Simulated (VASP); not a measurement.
A VASP calculation is set up with these files.

KPOINTS:
```
Automatic mesh
0
Gamma
10 10 5
0 0 0
```

File POSCAR:
```
Cd
1
    1.5198000000    -2.6323710000     0.0000000000
    1.5198000000     2.6323710000     0.0000000000
    0.0000000000     0.0000000000     5.7324000000
Cd
2
Direct
  0.3333330000   0.6666670000   0.2500000000
  0.6666670000   0.3333330000   0.7500000000
```

INCAR:
```
SYSTEM = Cd
PREC = Accurate
ENCUT = 180
EDIFF = 1E-6
NELM = 100
ALGO = Normal
LREAL = .FALSE.
LASPH = .TRUE.
ISMEAR = 1
SIGMA = 0.1
GGA = PE
LMAXMIX = 4
LWAVE = .FALSE.
LCHARG = .FALSE.
ISIF = 3
IBRION = 2
NSW = 40
EDIFFG = -0.01
```

POTCAR, in this order: Cd (PBE.64 set). Program: vasp_std.

Problem. Does this input run properly? What does VASP do?

Solution. There is a fault: ENCUT is too low for a cell relaxation, so Pulay stress biases the volume. VASP stops with an error: Orbital orthonormalization failed in the inversion of matrix LAPACK: Routine ZPOTRF failed! kpoint: 1 spin: 1 Possible solutions for this issue are: - Please check whether the atoms are too close to each other. - Decreasing POTIM might help during relaxations or MDs. - Deleting CHGCAR or WAVECAR if incompatible with the structure. - Try calculating without symmetrizing (ISYM = 0 or ISYM = -1). ----> I REFUSE TO CONTINUE WITH THIS SICK JOB ... BYE!!! <----

**standard output**
```
 POSCAR found type information on POSCAR Cd
 POSCAR found :  1 types and       2 ions
 Reading from existing POTCAR
 Reading from existing POTCAR
 LDA part: xc-table for (Slater+PW92), standard interpolation
 POSCAR, INCAR and KPOINTS ok, starting setup
 WAVECAR not read
 entering main loop
       N       E                     dE             d eps       ncg     rms          rms(c)
DAV:   1     0.490737828862E+02    0.49074E+02   -0.79656E+03  1640   0.624E+02
DAV:   2     0.839554376733E+00   -0.48234E+02   -0.47767E+02  1560   0.160E+02
DAV:   3     0.605337489676E+00   -0.23422E+00   -0.23406E+00  1576   0.111E+01
DAV:   4     0.605065392584E+00   -0.27210E-03   -0.27209E-03  1664   0.367E-01
DAV:   5     0.605064783766E+00   -0.60882E-06   -0.60878E-06  1576   0.175E-02    0.169E+01
DAV:   6     0.211901274681E+01    0.15139E+01   -0.38606E+00  1344   0.194E+01    0.487E+00
DAV:   7     0.219840083045E+01    0.79388E-01   -0.44884E-01  1408   0.612E+00    0.158E+00
DAV:   8     0.218538995938E+01   -0.13011E-01   -0.14555E-02  1464   0.950E-01    0.300E-01
DAV:   9     0.218515471703E+01   -0.23524E-03   -0.13995E-03  1592   0.312E-01    0.357E-02
DAV:  10     0.218512205494E+01   -0.32662E-04   -0.23924E-05  1536   0.318E-02    0.105E-02
DAV:  11     0.218512579020E+01    0.37353E-05   -0.38507E-06  1504   0.176E-02    0.169E-03
DAV:  12     0.218512563252E+01   -0.15768E-06   -0.52653E-08   800   0.166E-03
   1 F= 0.21851256E+01 E0= 0.21851549E+01  d E =0.218513E+01
 curvature:   0.00 expect dE= 0.000E+00 dE for cont linesearch  0.000E+00
 trial: gam= 0.00000 g(F)=  0.100E-40 g(S)=  0.287E+03 ort = 0.000E+00 (trialstep = 0.100E+01)
 search vector abs. value=  0.287E+03
 bond charge predicted

 -----------------------------------------------------------------------------
|                                                                             |
|     EEEEEEE  RRRRRR   RRRRRR   OOOOOOO  RRRRRR      ###     ###     ###     |
|     E        R     R  R     R  O     O  R     R     ###     ###     ###     |
|     E        R     R  R     R  O     O  R     R     ###     ###     ###     |
|     EEEEE    RRRRRR   RRRRRR   O     O  RRRRRR       #       #       #      |
|     E        R   R    R   R    O     O  R   R                               |
|     E        R    R   R    R   O     O  R    R      ###     ###     ###     |
|     EEEEEEE  R     R  R     R  OOOOOOO  R     R     ###     ###     ###     |
|                                                                             |
|     Orbital orthonormalization failed in the inversion of matrix            |
|     LAPACK: Routine ZPOTRF failed! kpoint: 1 spin: 1                        |
|                                                                             |
|     Possible solutions for this issue are:                                  |
|     - Please check whether the atoms are too close to each other.           |
|     - Decreasing POTIM might help during relaxations or MDs.                |
|     - Deleting CHGCAR or WAVECAR if incompatible with the structure.        |
|     - Try calculating without symmetrizing (ISYM = 0 or ISYM = -1).         |
|                                                                             |
|       ---->  I REFUSE TO CONTINUE WITH THIS SICK JOB ... BYE!!! <----       |
|                                                                             |
 -----------------------------------------------------------------------------
```

To mend it, set ENCUT = 400.

The mended run (PBE GGA, plane waves, VASP's PBE PAW potentials (set 64)) converges, and its OSZICAR ends with
```
   8 F= -.15064436E+01 E0= -.15064379E+01  d E =-.378299E-03
```

The compound is Cd in the hcp structure. The mended run relaxed the cell at this level.
